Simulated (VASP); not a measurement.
Consider the following.

Space group P4/mmm (No. 123); a = b = 2.8673 Å, c = 3.5329 Å, α = β = γ = 90.00°

```json
[
 {"atom": "Cu", "site": "1a", "symmetry": "4/mmm", "x": "0.0000", "y": "0.0000", "z": "0.0000"},
 {"atom": "Au", "site": "1d", "symmetry": "4/mmm", "x": "0.5000", "y": "0.5000", "z": "0.5000"}
]
```

Computed with r2SCAN meta-GGA, VASP's PBE PAW potentials (set 64) (plane waves; VASP 6.6.1). Run with 480 eV cut-off, 12×12×10 Γ-centred mesh, first-order Methfessel-Paxton smearing of 0.10 eV, potentials Cu Au.

Each relaxation starts from this cell; other phases were not tried. The cell is not relaxed at this level: it holds a compressive stress of 0.69 GPa along a and b and 0.06 GPa along c. Changes from it therefore mix the effect of the applied pressure with the relief of this uneven stress, which matters most at low pressure.

Q: The cell is relaxed at 1 GPa. What happens?

A: The volume per atom goes from 14.52 to 14.47 Å³ (-0.3 %), and the cell becomes a = 2.8755 Å, b = 2.8755 Å, c = 3.5011 Å, α = 90.00°, β = 90.00°, γ = 90.00°, space group P4/mmm.

Q: The cell is relaxed at 10 GPa. What happens?

A: The volume per atom goes from 14.52 to 13.79 Å³ (-5.0 %), and the cell becomes a = b = 2.825 Å, c = 3.456 Å, α = β = γ = 90.00°, space group P4/mmm.

Failed runs are left out, and for metals the shear rows, which the mesh's noise covers.

The compound is CuAu in the L1_0 structure.
